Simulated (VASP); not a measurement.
All values below come from LDA (Ceperley-Alder, Perdew-Zunger), VASP's LDA PAW potentials (set 64) (plane waves; VASP).

A VASP calculation is set up with these files.

File POSCAR:
```
Se
1
    4.6803148731     0.0000000000     0.0000000000
    0.0000000000     7.2645994962     0.0000000000
    0.0000000000     0.0000000000     2.6642911431
Se
4
Direct
  0.6881323678   0.3932952810   0.2703353420
  0.3118676322   0.6067047190   0.2703353420
  0.1881323678   0.1067047190   0.7296646580
  0.8118676322   0.8932952810   0.7296646580
```

### INCAR
```
SYSTEM=Se
PREC=Accurate; ENCUT=400; LREAL=.False.
LASPH=.True.; ICHARG=11
EDIFF=1E-7; NELM=100; ALGO=Normal
LMAXMIX=4
ISMEAR=0; SIGMA=0.05
LWAVE=.False.; LCHARG=.False.; LORBIT=11
```

File KPOINTS:
```
k-points along high-symmetry lines
7
Line-mode
Reciprocal
  0.000000   0.000000   0.000000 ! GAMMA
  0.500000   0.000000   0.000000 ! X

  0.500000   0.000000   0.000000 ! X
  0.500000   0.500000   0.000000 ! S

  0.500000   0.500000   0.000000 ! S
  0.000000   0.500000   0.000000 ! Y

  0.000000   0.500000   0.000000 ! Y
  0.000000   0.000000   0.000000 ! GAMMA

  0.000000   0.000000   0.000000 ! GAMMA
  0.000000   0.000000   0.500000 ! Z

  0.000000   0.000000   0.500000 ! Z
  0.500000   0.000000   0.500000 ! U

  0.500000   0.000000   0.500000 ! U
  0.500000   0.500000   0.500000 ! R

  0.500000   0.500000   0.500000 ! R
  0.000000   0.500000   0.500000 ! T

  0.000000   0.500000   0.500000 ! T
  0.000000   0.000000   0.500000 ! Z

  0.500000   0.000000   0.000000 ! X
  0.500000   0.000000   0.500000 ! U

  0.000000   0.500000   0.000000 ! Y
  0.000000   0.500000   0.500000 ! T

  0.500000   0.500000   0.000000 ! S
  0.500000   0.500000   0.500000 ! R
```

POTCAR, in this order: Se (LDA.64 set). Program: vasp_std. Read from the step before: CHGCAR.

The run wrote:

File OSZICAR:
```
       N       E                     dE             d eps       ncg     rms          rms(c)
DAV:   1     0.106932661860E+03    0.10693E+03   -0.89863E+03  2688   0.104E+03
DAV:   2    -0.112384592094E+02   -0.11817E+03   -0.11618E+03  3768   0.184E+02
DAV:   3    -0.175984164973E+02   -0.63600E+01   -0.63126E+01  3584   0.502E+01
DAV:   4    -0.176435824460E+02   -0.45166E-01   -0.45134E-01  3200   0.484E+00
DAV:   5    -0.176439021630E+02   -0.31972E-03   -0.31968E-03  3512   0.374E-01
DAV:   6    -0.176439062570E+02   -0.40940E-05   -0.40926E-05  3328   0.403E-02
DAV:   7    -0.176439063584E+02   -0.10148E-06   -0.10245E-06  3464   0.458E-03
DAV:   8    -0.176439063610E+02   -0.25327E-08   -0.20943E-08  2576   0.616E-04
   1 F= -.17643906E+02 E0= -.17643301E+02  d E =-.121076E-02
```

File OUTCAR:
```
 val. band max:        5.3488050089   @ k =   0.3333   0.0000   0.5000

 cond. band min:       5.4458386190   @ k =   0.3333   0.0000   0.0000



 k-point     1 :       0.0000    0.0000    0.0000
  band No.  band energies     occupation
      1     -12.0315      2.00000
      2     -11.1697      2.00000
      3      -8.9712      2.00000
      4      -7.9792      2.00000
      5      -1.3668      2.00000
      6      -0.9970      2.00000
      7       0.1295      2.00000
      8       1.1782      2.00000
      9       1.2319      2.00000
     10       2.3844      2.00000
     11       5.6940      0.00000
     12       6.5449      0.00000
     13       7.2261      0.00000
     14       7.8743      0.00000
     15       8.7170      0.00000
     16       9.3659      0.00000

 k-point     2 :       0.0833    0.0000    0.0000
  band No.  band energies     occupation
      1     -12.0068      2.00000
      2     -11.1665      2.00000
      3      -8.9716      2.00000
      4      -8.0390      2.00000
      5      -1.2932      2.00000
      6      -1.2117      2.00000
      7       0.3323      2.00000
      8       0.5246      2.00000
      9       1.9307      2.00000
     10       2.5159      2.00000
     11       5.6723      0.00000
     12       6.3527      0.00000
     13       7.2454      0.00000
     14       7.8756      0.00000
     15       8.7268      0.00000
     16       9.3637      0.00000

 k-point     3 :       0.1667    0.0000    0.0000
  band No.  band energies     occupation
      1     -11.9347      2.00000
      2     -11.1608      2.00000
      3      -8.9732      2.00000
      4      -8.1991      2.00000
      5      -1.5925      2.00000
      6      -1.1579      2.00000
      7       0.0198      2.00000
      8       0.6798      2.00000
      9       2.6012      2.00000
     10       2.8811      2.00000
     11       5.6393      0.00000
     12       5.9080      0.00000
     13       7.3014      0.00000
     14       7.8774      0.00000
...
```

The density is held fixed in this step, so its total energy and stress have no physical meaning. The crystal is a metal at this level: its 24 electrons would fill 12 bands, but only 10 are filled at Γ. The lines "val. band max" and "cond. band min" therefore don't mark the edges of a gap.

The structure comes from a computed database's Se entry (P2_12_12); how it stands against other phases isn't given here. It was relaxed first, which changed the volume by -14 %.
